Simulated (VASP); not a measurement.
Level of theory: PBE GGA, VASP's PBE PAW potentials (set 64) (plane waves; VASP).

The input files of a VASP run:

**KPOINTS**
```
Automatic mesh
0
G
9 9 9
```

### INCAR
```
# general
SYSTEM = LiCl
PREC   = Accurate
ENCUT  = 620
LREAL  = .FALSE.
LASPH  = .TRUE.

# electronic loop
EDIFF  = 1E-6
NELM   = 100
ALGO   = Normal

# smearing
ISMEAR = 0
SIGMA  = 0.05

# functional
GGA    = PE

# ions
IBRION = 2
NSW    = 40
ISIF   = 3
EDIFFG = -0.02

# output
LWAVE  = .FALSE.
LCHARG = .FALSE.
```

### POSCAR
```
LiCl
1
    0.0000000000     2.5700000000     2.5700000000
    2.5700000000     0.0000000000     2.5700000000
    2.5700000000     2.5700000000     0.0000000000
Li Cl
1 1
Direct
  0.0000000000   0.0000000000   0.0000000000
  0.5000000000   0.5000000000   0.5000000000
```

POTCAR, in this order: Li_sv Cl (PBE.64 set). Program: vasp_std.

Output

File OSZICAR:
```
       N       E                     dE             d eps       ncg     rms          rms(c)
DAV:   1     0.459672039260E+02    0.45967E+02   -0.45872E+03   630   0.115E+03
DAV:   2    -0.540747777169E+01   -0.51375E+02   -0.49917E+02   883   0.167E+02
DAV:   3    -0.741232856351E+01   -0.20049E+01   -0.20035E+01   808   0.403E+01
DAV:   4    -0.745049738625E+01   -0.38169E-01   -0.38131E-01   960   0.558E+00
DAV:   5    -0.745083044232E+01   -0.33306E-03   -0.33304E-03   857   0.515E-01    0.238E+00
DAV:   6    -0.738009831052E+01    0.70732E-01   -0.17810E-01   695   0.241E+00    0.171E+00
DAV:   7    -0.738125256253E+01   -0.11543E-02   -0.57697E-02   927   0.158E+00    0.920E-01
DAV:   8    -0.738552506283E+01   -0.42725E-02   -0.91569E-03   726   0.825E-01    0.141E-01
DAV:   9    -0.738551406633E+01    0.10997E-04   -0.30582E-04   858   0.156E-01    0.432E-02
DAV:  10    -0.738559017704E+01   -0.76111E-04   -0.11372E-04   709   0.971E-02    0.198E-02
DAV:  11    -0.738559238532E+01   -0.22083E-05   -0.47425E-06   995   0.208E-02    0.492E-03
DAV:  12    -0.738559302132E+01   -0.63600E-06   -0.40440E-07   635   0.578E-03
   1 F= -.73855930E+01 E0= -.73855930E+01  d E =-.738559E+01
```

**OUTCAR**
```
------------------------ aborting loop because EDIFF is reached ----------------------------------------
  FORCE on cell =-STRESS in cart. coord.  units (eV):
  Direction    XX          YY          ZZ          XY          YZ          ZX
  --------------------------------------------------------------------------------------
  Total        0.0208172      0.0208172      0.0208172      0.0000000      0.0000000      0.0000000
  in kB        0.9824320      0.9824320      0.9824320      0.0000000      0.0000000      0.0000000
  external PRESSURE =       0.9824320 kB  Pullay stress =       0.0000000 kB
  volume of cell :       33.95
      direct lattice vectors                 reciprocal lattice vectors
     0.000000000  2.570000000  2.570000000    -0.194552529  0.194552529  0.194552529
     2.570000000  0.000000000  2.570000000     0.194552529 -0.194552529  0.194552529
     2.570000000  2.570000000  0.000000000     0.194552529  0.194552529 -0.194552529
  FREE ENERGIE OF THE ION-ELECTRON SYSTEM (eV)
  ---------------------------------------------------
  free  energy   TOTEN  =        -7.3855930213 eV

  energy  without entropy=       -7.3855930213  energy(sigma->0) =       -7.38559302

 reached required accuracy - stopping structural energy minimisation
```
(Selected blocks of OUTCAR.)

**OUTCAR**
```
 val. band max:        0.5331961503   @ k =   0.0000   0.0000   0.0000

 cond. band min:       6.8375504921   @ k =   0.0000   0.0000   0.0000


 Fermi energy:         0.7387741006

 k-point     1 :       0.0000    0.0000    0.0000
  band No.  band energies     occupation
      1     -42.9980      2.00000
      2     -12.8417      2.00000
      3       0.5332      2.00000
      4       0.5332      2.00000
      5       0.5332      2.00000
      6       6.8376      0.00000
      7      12.4668      0.00000
      8      12.4668      0.00000
      9      12.4668      0.00000

 k-point     2 :       0.1111    0.0000    0.0000
  band No.  band energies     occupation
      1     -42.9976      2.00000
      2     -12.7823      2.00000
      3       0.1112      2.00000
      4       0.5007      2.00000
      5       0.5007      2.00000
      6       7.2183      0.00000
      7      11.7863      0.00000
      8      12.4301      0.00000
      9      12.4301      0.00000

 k-point     3 :       0.2222    0.0000    0.0000
  band No.  band energies     occupation
      1     -42.9967      2.00000
      2     -12.6253      2.00000
      3      -0.7950      2.00000
      4       0.4221      2.00000
      5       0.4221      2.00000
      6       7.7147      0.00000
      7      11.3827      0.00000
      8      11.4800      0.00000
      9      11.4800      0.00000

 k-point     4 :       0.3333    0.0000    0.0000
  band No.  band energies     occupation
      1     -42.9958      2.00000
      2     -12.4335      2.00000
      3      -1.6673      2.00000
      4       0.3385      2.00000
      5       0.3385      2.00000
      6       7.5850      0.00000
      7      10.5700      0.00000
      8      10.5701      0.00000
      9      12.2092      0.00000

 k-point     5 :       0.4444    0.0000    0.0000
  band No.  band energies     occupation
      1     -42.9952      2.00000
      2     -12.2995      2.00000
      3      -2.1849      2.00000
...
```

The compound is LiCl in the rock salt structure. The relaxation of cell and ions met its force criterion at the first step, so the starting cell was kept, with a residual pressure of about 1 kB.
